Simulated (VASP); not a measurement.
Output of a VASP run:

File OSZICAR:
```
       N       E                     dE             d eps       ncg     rms          rms(c)
DAV:   1     0.948536006424E+03    0.94854E+03   -0.52998E+04  4824   0.141E+03
DAV:   2    -0.701183924626E+02   -0.10187E+04   -0.98051E+03  5724   0.440E+02
DAV:   3    -0.160960982123E+03   -0.90843E+02   -0.90175E+02  6912   0.113E+02
DAV:   4    -0.166920433286E+03   -0.59595E+01   -0.59539E+01  7352   0.252E+01
DAV:   5    -0.167167745175E+03   -0.24731E+00   -0.24728E+00  6688   0.467E+00    0.614E+01
DAV:   6    -0.137938282806E+03    0.29229E+02   -0.18874E+02  5778   0.457E+01    0.259E+01
DAV:   7    -0.137525350785E+03    0.41293E+00   -0.17009E+01  6280   0.140E+01    0.163E+01
DAV:   8    -0.137491000607E+03    0.34350E-01   -0.13254E+00  6352   0.469E+00    0.135E+00
DAV:   9    -0.137493804279E+03   -0.28037E-02   -0.14135E-01  6664   0.152E+00    0.926E-01
DAV:  10    -0.137495897996E+03   -0.20937E-02   -0.18955E-02  5928   0.739E-01    0.463E-01
DAV:  11    -0.137496215564E+03   -0.31757E-03   -0.34124E-03  6496   0.285E-01    0.707E-02
DAV:  12    -0.137496213975E+03    0.15891E-05   -0.28902E-04  6696   0.795E-02    0.400E-02
DAV:  13    -0.137496199555E+03    0.14419E-04   -0.59917E-05  6040   0.330E-02    0.239E-02
DAV:  14    -0.137496196724E+03    0.28318E-05   -0.95883E-06  5512   0.137E-02    0.402E-03
DAV:  15    -0.137496196767E+03   -0.42955E-07   -0.93875E-07  3520   0.499E-03
   1 F= -.13749620E+03 E0= -.13749620E+03  d E =-.903213E-43
```

### OUTCAR
```
------------------------ aborting loop because EDIFF is reached ----------------------------------------
  FORCE on cell =-STRESS in cart. coord.  units (eV):
  Direction    XX          YY          ZZ          XY          YZ          ZX
  --------------------------------------------------------------------------------------
  Total        4.2441177      5.6550403      3.6004698     -1.5559665      2.9738727     -0.7993304
  in kB       43.7287851     58.2660654     37.0970319    -16.0317237     30.6409593     -8.2358101
  external PRESSURE =      46.3639608 kB  Pullay stress =       0.0000000 kB
  volume of cell :      155.50
      direct lattice vectors                 reciprocal lattice vectors
    -3.387585000  3.387585000  3.387585000     0.000000000  0.147597772  0.147597772
     3.387585000 -3.387585000  3.387585000     0.147597772  0.000000000  0.147597772
     3.387585000  3.387585000 -3.387585000     0.147597772  0.147597772  0.000000000
  FREE ENERGIE OF THE ION-ELECTRON SYSTEM (eV)
  ---------------------------------------------------
  free  energy   TOTEN  =      -137.4961967665 eV

  energy  without entropy=     -137.4961967665  energy(sigma->0) =     -137.49619677
```
(Selected blocks of OUTCAR.)

POSCAR:
```
Zr3N4
1
   -3.3875850000     3.3875850000     3.3875850000
    3.3875850000    -3.3875850000     3.3875850000
    3.3875850000     3.3875850000    -3.3875850000
Zr N
6 8
Direct
  0.8814800000   0.1323540000   0.7355250000
  0.6016030000   0.3864730000   0.2514290000
  0.7624690000   0.8755980000   0.1273130000
  0.2544900000   0.6130360000   0.3586540000
  0.1218960000   0.7590660000   0.8651630000
  0.3772310000   0.2305720000   0.6300330000
  0.6202990000   0.6253220000   0.6276730000
  0.3995100000   0.5160510000   0.0251350000
  0.5027280000  -0.0059030000   0.8761270000
 -0.0174920000   0.3578330000   0.5120260000
  0.8633450000   0.4958620000  -0.0061240000
  0.1112670000   0.1202180000   0.1313890000
  0.0246870000   0.8812730000   0.4880870000
  0.4964880000   0.0122450000   0.3775700000
```

Question: Write an INCAR and KPOINTS that could have produced this output.

Answer: This is not unique; one that fits is the input of the run itself, PBE GGA, plane waves, VASP's PBE PAW potentials (set 64).

File KPOINTS:
```
kpoints
0
gamma
 4 4 4
```

### INCAR
```
SYSTEM=Zr3N4
PREC=Accurate; ENCUT=400; LREAL=Auto
LASPH=.TRUE.
EDIFF=1E-6; NELM=100; ALGO=Normal
LMAXMIX=4
ISMEAR=0; SIGMA=0.01
GGA=PE
ISIF=2
LWAVE=.FALSE.; LCHARG=.FALSE.
```

POTCAR, in this order: Zr_sv N (PBE.64 set). Program: vasp_std.

At this cut-off the stress carries a Pulay error, which pulls relaxed volumes low.

The structure comes from a computed database's Zr3N4 entry; how it stands against other phases isn't given here. The cell was not relaxed at this level.
